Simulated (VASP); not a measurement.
Level of theory: PBEsol GGA, VASP's PBE PAW potentials (set 64) (plane waves; VASP 6.6.1).

A VASP calculation is set up with these files.

**POSCAR**
```
Rb
1
   -2.7874384333     2.7595640490     2.7595640490
    2.7874384333    -2.8153128176     2.8153128176
    2.7874384333     2.8153128176    -2.8153128176
Rb
1
Direct
  0.0000000000   0.0000000000   0.0000000000
```

INCAR:
```
! general
SYSTEM   =  Rb
PREC     =  Accurate
ENCUT    =  480
LREAL    =  .False.
LASPH    =  .True.

! electronic loop
EDIFF    =  1E-7
NELM     =  100
ALGO     =  Normal
LMAXMIX  =  4

! smearing
ISMEAR   =  1
SIGMA    =  0.1

! functional
GGA      =  PS

! ions
ISIF     =  2

! output
LWAVE    =  .False.
LCHARG   =  .False.
```

**KPOINTS**
```
Automatic mesh
0
Gamma
8 8 8
0 0 0
```

POTCAR, in this order: Rb_sv (PBE.64 set). Program: vasp_std.

Output of the run:

**OSZICAR**
```
       N       E                     dE             d eps       ncg     rms          rms(c)
DAV:   1     0.438685463055E+02    0.43869E+02   -0.32481E+03  1520   0.773E+02
DAV:   2     0.135366849024E+01   -0.42515E+02   -0.42123E+02  1696   0.137E+02
DAV:   3    -0.956264513840E+00   -0.23099E+01   -0.23051E+01  2144   0.367E+01
DAV:   4    -0.101766196371E+01   -0.61397E-01   -0.61017E-01  2464   0.466E+00
DAV:   5    -0.101798007622E+01   -0.31811E-03   -0.31811E-03  2360   0.286E-01    0.119E+00
DAV:   6    -0.101742500876E+01    0.55507E-03   -0.23117E-03  2400   0.319E-01    0.723E-01
DAV:   7    -0.101762215747E+01   -0.19715E-03   -0.41243E-03  2176   0.432E-01    0.543E-02
DAV:   8    -0.101769627246E+01   -0.74115E-04   -0.14656E-04  2128   0.127E-01    0.160E-02
DAV:   9    -0.101770248812E+01   -0.62157E-05   -0.60667E-06  2568   0.225E-02    0.454E-03
DAV:  10    -0.101770223368E+01    0.25444E-06   -0.28452E-06  2320   0.112E-02    0.606E-04
DAV:  11    -0.101770225460E+01   -0.20916E-07   -0.65524E-08  1736   0.199E-03
   1 F= -.10177023E+01 E0= -.10172535E+01  d E =-.134617E-02
```

OUTCAR:
```
------------------------ aborting loop because EDIFF is reached ----------------------------------------
  FORCE on cell =-STRESS in cart. coord.  units (eV):
  Direction    XX          YY          ZZ          XY          YZ          ZX
  --------------------------------------------------------------------------------------
  Total       -0.0021302      0.0004903      0.0004903      0.0000000      0.0026601      0.0000000
  in kB       -0.0393998      0.0090685      0.0090685      0.0000000      0.0492011      0.0000000
  external PRESSURE =      -0.0070876 kB  Pullay stress =       0.0000000 kB
  volume of cell :       86.62
      direct lattice vectors                 reciprocal lattice vectors
    -2.787438433  2.759564049  2.759564049     0.000000000  0.181188040  0.181188040
     2.787438433 -2.815312818  2.815312818     0.179376159  0.001793941  0.179394099
     2.787438433  2.815312818 -2.815312818     0.179376159  0.179394099  0.001793941
 POSITION                                       TOTAL-FORCE (eV/Angst)
 -----------------------------------------------------------------------------------
      0.00000      0.00000      0.00000         0.000000     -0.000000      0.000000
 -----------------------------------------------------------------------------------
    total drift:                                0.000000     -0.000000     -0.000000
  FREE ENERGIE OF THE ION-ELECTRON SYSTEM (eV)
  ---------------------------------------------------
  free  energy   TOTEN  =        -1.0177022546 eV

  energy  without entropy=       -1.0163560807  energy(sigma->0) =       -1.01725353
```
(Selected blocks of OUTCAR.)

The compound is Rb in the bcc structure. This cell was sheared on purpose (yz strain of -0.01). The 8 8 8 mesh is too coarse for the small stresses of this soft metal: the yz stress comes out far too low, so no shear constant should be read from it without a denser mesh, converged together with the smearing.
